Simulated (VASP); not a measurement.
# TaRu (P-6m2) in VASP: single point with r2SCAN

Aim: the single point of TaRu with r2SCAN.

All numbers are computed with VASP 6.6.1; they aren't measurements. Logs are shortened: lines on timing, memory, paths and dates and some standing lists are left out, and cuts for length are marked.

## (1) The cell of the first run

The structure is hexagonal, space group P-6m2 (No. 187). Conventional cell: a = 3.312 Å, b = 3.312 Å, c = 3.230 Å, α = 90.00°, β = 90.00°, γ = 120.00°. Within 3.4 Å of Ta (site symmetry -6m2) lie 6 Ru at 2.50 Å and 8 Ta at 3.23 to 3.31 Å. Ru (site symmetry -6m2) has 6 Ta at 2.50 Å and 8 Ru at 3.23 to 3.31 Å within 3.4 Å.

## (2) Single point, r2SCAN

POSCAR

```
TaRu
1.0
    3.3115834755      0.0000000000      0.0000000000
   -1.6557917377      2.8679154165      0.0000000000
    0.0000000000      0.0000000000      3.2299482896
Ta Ru
1 1
Direct
    0.0000000000      0.0000000000      0.0000000000
    0.6666666667      0.3333333333      0.5000000000
```

INCAR.step1

```
SYSTEM = TaRu
  PREC = Accurate
  ENCUT = 550
  ISMEAR = 0
  SIGMA = 0.1
  LREAL = .FALSE.
  LASPH = .TRUE.
  NELM = 120
  NBANDS = 20
  GGA = PE
  ALGO = Normal
  EDIFF = 1E-5
  LWAVE = .TRUE.
  LCHARG = .FALSE.
  GGA_COMPAT = .FALSE.
```

INCAR.step2

```
SYSTEM = TaRu
  PREC = Accurate
  ENCUT = 550
  EDIFF = 1E-6
  ISMEAR = 0
  SIGMA = 0.1
  LREAL = .FALSE.
  LASPH = .TRUE.
  NELM = 120
  ALGO = Normal
  ISIF = 2
  LWAVE = .FALSE.
  LCHARG = .FALSE.
  METAGGA = R2SCAN
  LMIXTAU = .TRUE.
  NBANDS = 20
  ISTART = 1
  GGA_COMPAT = .FALSE.
```

KPOINTS

```
regular mesh
0
G
  6 6 6
  0 0 0
```

Potentials or basis: VASP PAW PBE potentials, release 64 (Ta_pv, Ru_pv).

Command:

```sh
> cat potpaw_PBE.64/Ta_pv/POTCAR potpaw_PBE.64/Ru_pv/POTCAR > POTCAR
> cp INCAR.step1 INCAR
> mpirun -np 1 vasp_std > vasp.out
> cp INCAR.step2 INCAR
> mpirun -np 1 vasp_std > vasp.out
```

OUTCAR:

```text
SYSTEM = TaRu
   PREC = Accurate
   ENCUT = 550
   EDIFF = 1E-6
   ISMEAR = 0
   LREAL = .FALSE.
   LASPH = .TRUE.
   NELM = 120
   ISIF = 2
   METAGGA = R2SCAN
   ISTART = 1

 ion  position               nearest neighbor table
   1  0.000  0.000  0.000-   2 2.50   2 2.50   2 2.50   2 2.50   2 2.50   2 2.50
   2  0.667  0.333  0.500-   1 2.50   1 2.50   1 2.50   1 2.50   1 2.50   1 2.50

  LATTYP: Found a hexagonal cell.
 ALAT       =     3.3115834755
 C/A-ratio  =     0.9753485949

  Lattice vectors:

 A1 = (   3.3115834755,   0.0000000000,   0.0000000000)
 A2 = (  -1.6557917377,   2.8679154165,   0.0000000000)
 A3 = (   0.0000000000,   0.0000000000,   3.2299482896)

Analysis of symmetry for initial positions (statically):
=====================================================================
 Subroutine PRICEL returns:
 Original cell was already a primitive cell.

 Routine SETGRP: Setting up the symmetry group for a
 hexagonal supercell.

 Subroutine GETGRP returns: Found 12 space group operations
 (whereof 12 operations were pure point group operations)
 out of a pool of 24 trial point group operations.

The static configuration has the point symmetry D_3h.

Analysis of symmetry for dynamics (positions and initial velocities):
=====================================================================
 Subroutine PRICEL returns:
 Original cell was already a primitive cell.

 Routine SETGRP: Setting up the symmetry group for a
 hexagonal supercell.

 Subroutine GETGRP returns: Found 12 space group operations
 (whereof 12 operations were pure point group operations)
 out of a pool of 24 trial point group operations.

The dynamic configuration has the point symmetry D_3h.

 Subroutine INISYM returns: Found 12 space group operations
 (whereof 12 operations are pure point group operations),
 and found     1 'primitive' translations

----------------------------------------------------------------------------------------

                                     Primitive cell

  volume of cell :      30.6759

  direct lattice vectors                    reciprocal lattice vectors
     3.311583475  0.000000000  0.000000000     0.301970344  0.174342659  0.000000000
    -1.655791738  2.867915416  0.000000000     0.000000000  0.348685318  0.000000000
     0.000000000  0.000000000  3.229948290     0.000000000  0.000000000  0.309602480

  length of vectors
     3.311583475  3.311583475  3.229948290     0.348685318  0.348685318  0.309602480

[... 78 lines left out ...]
   ENCUT  =  550.0 eV  40.42 Ry    6.36 a.u.   6.33  6.33  6.18*2*pi/ulx,y,z
   NELM   =    120;   NELMIN=  2; NELMDL=  0     # of ELM steps
   EDIFF  = 0.1E-05   stopping-criterion for ELM
   LREAL  =      F    real-space projection
   EDIFFG = 0.1E-04   stopping-criterion for IOM
   NSW    =      0    number of steps for IOM
   IBRION =     -1    ionic relax: 0-MD 1-quasi-New 2-CG
   NFREE  =      0    steps in history (QN), initial steepest desc. (CG)
   ISIF   =      2    stress and relaxation
   ISYM   =      2    0-nonsym 1-usesym 2-fastsym
   POTIM  = 0.5000    time-step for ionic-motion
   TEBEG  =    0.0;   TEEND  =   0.0 temperature during run
   PSTRESS=    0.0 pullay stress
   NELECT =      25.0000    total number of electrons
   NUPDOWN=      -1.0000    fix difference up-down
   EMIN   =  10.00;   EMAX   =-10.00  energy-range for DOS
   EFERMI =   0.00;   METHOD = LEGACY
   ISMEAR =     0;   SIGMA  =   0.10  broadening in eV -4-tet -1-fermi 0-gaus
   EFERMI_NEDOS =   21; number of points for ismear=-14 and -15
   IALGO  =     38    algorithm
   IMIX   =      4    mixing-type and parameters
     AMIX     =   0.40;   BMIX     =  1.00
     AMIX_MAG =   1.60;   BMIX_MAG =  1.00
  volume/ion in A,a.u.               =      15.34       103.51
  Fermi-wavevector in a.u.,A,eV,Ry     =   1.529170  2.889711 31.815311  2.338359
  Thomas-Fermi vector in A             =   2.636827
   LORBIT       =      0    0 simple, 1 ext, 2 COOP (PROOUT), +10 PAW based schemes
   METAGGA = R2SCAN    functional components
   LHFCALC =     F    Hartree Fock is set to
   AEXX    =    0.0000 exact exchange contribution
   IVDW    =     0    specifies the selected vdW correction
   LEPSILON=     F    determine dielectric tensor
   LRPA    =     F    only Hartree local field effects (RPA)
 non-spin polarized calculation
 Gauss-broadening in eV      SIGMA  =   0.10
  energy-cutoff  :      550.00
  volume of cell :       30.68
 maximum number of plane-waves:       912
 NGX is ok and might be reduce to    28
   NGX = 13   NGY = 13   NGZ = 13

 number of electron      25.0000001 magnetization

 Free energy of the ion-electron system (eV)
  ---------------------------------------------------
  ext. energy  EPLUGINS =         0.00000000
  ---------------------------------------------------
  free energy    TOTEN  =       -73.03643999 eV

  energy without entropy =      -73.02746919  energy(sigma->0) =      -73.03195459

 E-fermi :   9.3894     XC(G=0): -14.4384

 val. band max:        9.3391137188   @ k =   0.3333   0.1667   0.1667
 cond. band min:       9.4107524108   @ k =   0.1667  -0.0000   0.0000
 fundamental gap:      0.0716386920
 Fermi energy:         9.3894298500

 k-point     1 :       0.0000    0.0000    0.0000
  band No.  band energies     occupation
      1     -34.8667      2.00000
      2     -34.5120      2.00000
      3     -34.5120      2.00000
      4     -26.2333      2.00000
      5     -26.2333      2.00000
      6     -26.0839      2.00000
[... 541 lines left out ...]
     19      19.1622      0.00000
     20      20.7291      0.00000

 [... further k-points ...]

------------------------ aborting loop because EDIFF is reached ----------------------------------------

  FORCE on cell =-STRESS in cart. coord.  units (eV):
  Direction    XX          YY          ZZ          XY          YZ          ZX
  --------------------------------------------------------------------------------------
  -------------------------------------------------------------------------------------
  Total        7.4683575      7.4683575      6.7843798      0.0000000     -0.0000000      0.0000000
  in kB      390.0659717    390.0659717    354.3423962      0.0000000     -0.0000000      0.0000000
  external PRESSURE =     378.1581132 kB  Pullay stress =       0.0000000 kB

 VOLUME and BASIS-vectors are now :
 -----------------------------------------------------------------------------
  energy-cutoff  :      550.00
  volume of cell :       30.68
      direct lattice vectors                 reciprocal lattice vectors
     3.311583475  0.000000000  0.000000000     0.301970344  0.174342659  0.000000000
    -1.655791738  2.867915416  0.000000000     0.000000000  0.348685318  0.000000000
     0.000000000  0.000000000  3.229948290     0.000000000  0.000000000  0.309602480

 POSITION                                       TOTAL-FORCE (eV/Angst)
 -----------------------------------------------------------------------------------
      0.00000      0.00000      0.00000         0.000000      0.000000      0.000000
      1.65579      0.95597      1.61497        -0.000000     -0.000000      0.000000
 -----------------------------------------------------------------------------------
    total drift:                               -0.000000      0.000000      0.000000

  FREE ENERGIE OF THE ION-ELECTRON SYSTEM (eV)
  ---------------------------------------------------
  free  energy   TOTEN  =       -73.0364399889 eV

  energy  without entropy=      -73.0274691898  energy(sigma->0) =      -73.03195459
```

Run time: 1.9 min. Hardware: 1 thread of Intel Xeon (Emerald Rapids), shared host; peak memory 0.18 GiB.

What came out:

```
Free energy            : -73.0364 eV
Pressure               : 37.8 GPa
Band gap on the k mesh : zero (an odd number of electrons rules out a gap without spin polarisation)
```

Caveat: the k points lie up to 0.37 Å⁻¹ apart, too coarse for converged energies and pressures of a metal; the PAW data sets were made with another functional, which shifts forces and pressure a little; spin-orbit coupling is left out, which moves the levels of the heavy elements.

The gap in the log of VASP goes by the Fermi energy; the results here count the filled bands.